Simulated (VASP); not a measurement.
OSZICAR of a VASP run on ScN (rock salt):

OSZICAR:
```
       N       E                     dE             d eps       ncg     rms          rms(c)
DAV:   1     0.129569417747E+03    0.12957E+03   -0.78249E+03  2032   0.150E+03
DAV:   2    -0.109773147206E+02   -0.14055E+03   -0.13456E+03  2104   0.420E+02
DAV:   3    -0.235310170715E+02   -0.12554E+02   -0.11755E+02  3240   0.114E+02
DAV:   4    -0.237994608419E+02   -0.26844E+00   -0.26815E+00  3032   0.145E+01
DAV:   5    -0.238019522215E+02   -0.24914E-02   -0.24899E-02  2544   0.112E+00    0.154E+01
DAV:   6    -0.195851590359E+02    0.42168E+01   -0.22327E+01  3344   0.547E+01    0.692E+00
DAV:   7    -0.193884550602E+02    0.19670E+00   -0.12470E+00  3264   0.130E+01    0.461E+00
DAV:   8    -0.193523801015E+02    0.36075E-01   -0.46095E-01  3088   0.106E+01    0.277E+00
DAV:   9    -0.193274925123E+02    0.24888E-01   -0.36601E-02  3160   0.332E+00    0.919E-01
DAV:  10    -0.193240122465E+02    0.34803E-02   -0.11061E-02  3128   0.157E+00    0.186E-01
DAV:  11    -0.193239028529E+02    0.10939E-03   -0.10781E-03  3256   0.607E-01    0.648E-02
DAV:  12    -0.193238741442E+02    0.28709E-04   -0.19948E-04  3268   0.228E-01    0.131E-02
DAV:  13    -0.193238713192E+02    0.28250E-05   -0.11013E-05  3188   0.304E-02    0.243E-03
DAV:  14    -0.193238711870E+02    0.13221E-06   -0.33656E-07  1320   0.643E-03
   1 F= -.19323871E+02 E0= -.19323878E+02  d E =-.193239E+02
```

Q: Which electronic solver shows in the log?

A: It is blocked Davidson (ALGO = Normal, or the opening steps of other solvers). The INCAR had ALGO = Normal.

Q: Can the final energy be trusted as converged?

A: The calculation finished and met its thresholds. It stopped with EDIFF = 1E-6, NELM = 100, NSW = 60 and EDIFFG = -0.01 after 1 ionic step (PBEsol GGA, plane waves, VASP's PBE PAW potentials (set 64)).

The compound is ScN in the rock salt structure. It was relaxed first. The start is the result of an earlier pass.
